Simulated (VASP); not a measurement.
```yaml
crystal:
  lattice:
    - [2.78821, 0.00000, 0.00000]
    - [-1.39410, 2.41466, 0.00000]
    - [0.00000, 0.00000, 26.58766]
  atoms:
    - { symbol: Pd, position: [0.66667, 0.33333, 0.32863] }
    - { symbol: Pd, position: [0.33333, 0.66667, 0.41472] }
    - { symbol: Pd, position: [0.00000, 0.00000, 0.50000] }
    - { symbol: Pd, position: [0.66667, 0.33333, 0.58528] }
    - { symbol: Pd, position: [0.33333, 0.66667, 0.67137] }
```

Method: PBE GGA, VASP's PBE PAW potentials (set 64) (plane waves; VASP). Run with PREC = Normal, 400 eV cut-off, 11×11×1 Γ-centred mesh, first-order Methfessel-Paxton smearing of 0.10 eV, potentials Pd.

Q: Predict the energy per atom (σ→0), band gap (on the k-mesh) with the smallest direct gap where there is one.

A: 
The band gap (on the k-mesh) comes out as none (metal, semimetal or under 0.01 eV) and the energy per atom (σ→0) comes out as -4.984 eV/atom.

Total energies compare only between runs with the same potentials, cut-off and functional.

The cell is a thin slab with vacuum, built from Pd (fcc): (111) face.
